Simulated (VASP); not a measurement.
Computed results, one entry a study.

```
! title: PbZrO3 (001), ZrO2 faces, 5 units in VASP
! method: PBE; plane waves and PAW (Zr_sv, O, Pb) (and 1 further level or step)
! program: VASP 6.6.1
! settings of one run: PAW datasets (Zr_sv, O, Pb), PAW release PBE 64, 6×6×1 k-mesh, ENCUT 400 eV, ISMEAR 0, SIGMA 0.05 eV
! notes: Values taken over the cell’s volume include its vacuum. Semilocal band edges put the ionisation potential too low and the gap too small. Spin-orbit coupling is left out, which matters for the heavy elements here. The cell in the plane was kept as given and was not relaxed here.
! ionisation potential of the clean slab: 4.50 eV
! polarisability per area of the slab or monolayer: 1.58 Å
CELL_PARAMETERS angstrom
4.16000 0.00000 0.00000
0.00000 4.16000 0.00000
0.00000 0.00000 38.80000
ATOMIC_POSITIONS crystal
Zr 0.50000 0.50000 0.23334
Zr 0.50000 0.50000 0.33923
Zr 0.50000 0.50000 0.44625
Zr 0.50000 0.50000 0.55375
Zr 0.50000 0.50000 0.66077
Zr 0.50000 0.50000 0.76666
O 0.00000 0.50000 0.23121
O 0.50000 0.00000 0.23121
O 0.50000 0.50000 0.28337
O 0.00000 0.50000 0.33851
O 0.50000 0.00000 0.33851
O 0.50000 0.50000 0.39196
O 0.00000 0.50000 0.44603
O 0.50000 0.00000 0.44603
O 0.50000 0.50000 0.50000
O 0.00000 0.50000 0.55397
O 0.50000 0.00000 0.55397
O 0.50000 0.50000 0.60804
O 0.00000 0.50000 0.66149
O 0.50000 0.00000 0.66149
O 0.50000 0.50000 0.71663
O 0.00000 0.50000 0.76879
O 0.50000 0.00000 0.76879
Pb 0.00000 0.00000 0.27820
Pb 0.00000 0.00000 0.39066
Pb 0.00000 0.00000 0.50000
Pb 0.00000 0.00000 0.60934
Pb 0.00000 0.00000 0.72180
```

Measured cost of this study's runs, whether or not they are used above (VASP, PBE, Zr6Pb5O17, 28 atoms, k-mesh 6×6×1, cutoff 400 eV), all on 4 MPI ranks of AMD EPYC 7R43 (Zen 3), shared host:

| run | runs | wall time |
| --- | --- | --- |
| relaxation of atoms | 1 | 35 min |
| SCF and DOS | 1 | 4.8 min |
| SCF | 3 | 3.7 to 3.9 min each |

[Lines on the potential files, build, host, timing and source positions are cut from VASP's logs without a mark.]

[Logs are printed without paths, hosts, clocks, repeated set-up lines and the standing remarks that a program may print on its own settings, such as how far it seeks lower states.]

[Hosts, paths, dates, database ids (printed as entryN), source tags and the programs' standing remarks are cut or masked in the printed files.]

[Runs that stopped without an error message from VASP are left out.]

[In band tables of VASP the shares of atoms and orbitals are scaled to a sum of 1 inside the atoms' spheres.]
